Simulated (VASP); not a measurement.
A convergence study with VASP on HgSe (zinc blende): a few settings are varied, all else stays as given below, so the limit is that of these other settings. The cell's lengths are 1 % over those of the tabulated start and one atom is moved, so it is off equilibrium.

```xyz
2
Lattice="0.0000 3.0704 3.0704 3.0704 0.0000 3.0704 3.0704 3.0704 0.0000" Properties=species:S:1:pos:R:3 pbc="T T T"
Hg     0.0000     0.0000     0.0000
Se     1.5958     1.5352     1.5352
```

Level of theory: PBE GGA, VASP's PBE PAW potentials (set 64) (plane waves; VASP). The last row used: 550 eV cut-off, 6×6×6 Γ-centred mesh, Gaussian smearing of 0.050 eV, potentials Hg Se.

```tsv
setting	E (eV/atom)	pressure (GPa)	electronic steps
ALGO = Normal, EDIFF = 1E-2	-2.0202	1.58	8
ALGO = Normal, EDIFF = 1E-3	-2.0202	3.54	9
ALGO = Normal, EDIFF = 1E-4	-2.0202	3.27	10
ALGO = Normal, EDIFF = 1E-5	-2.0202	3.23	12
ALGO = Normal, EDIFF = 1E-6	-2.0202	3.23	13
ALGO = Normal, EDIFF = 1E-7	-2.0202	3.22	14
ALGO = Normal, EDIFF = 1E-8	-2.0202	3.22	16
ALGO = Normal, EDIFF = 1E-9	-2.0202	3.22	16
ALGO = Fast, EDIFF = 1E-2	-2.0201	2.83	8
ALGO = Fast, EDIFF = 1E-3	-2.0202	2.99	9
ALGO = Fast, EDIFF = 1E-4	-2.0202	3.36	10
ALGO = Fast, EDIFF = 1E-5	-2.0202	3.23	12
ALGO = Fast, EDIFF = 1E-6	-2.0202	3.22	13
ALGO = Fast, EDIFF = 1E-7	-2.0202	3.22	13
ALGO = Fast, EDIFF = 1E-8	-2.0202	3.22	15
ALGO = Fast, EDIFF = 1E-9	-2.0202	3.22	16
ALGO = All, EDIFF = 1E-2	-2.0195	3.47	9
ALGO = All, EDIFF = 1E-3	-2.0202	3.27	11
ALGO = All, EDIFF = 1E-4	-2.0202	3.22	12
ALGO = All, EDIFF = 1E-5	-2.0202	3.22	13
ALGO = All, EDIFF = 1E-6	-2.0202	3.22	14
ALGO = All, EDIFF = 1E-7	-2.0202	3.23	16
ALGO = All, EDIFF = 1E-8	-2.0202	3.22	17
ALGO = All, EDIFF = 1E-9	-2.0202	3.22	18
```

Left out are rungs that failed or repeat a setting and relaxations that didn't move; long series are thinned to 24 rows.

The compound is HgSe in the zinc blende structure. The cell was not relaxed at this level, it is distorted from the ideal structure.
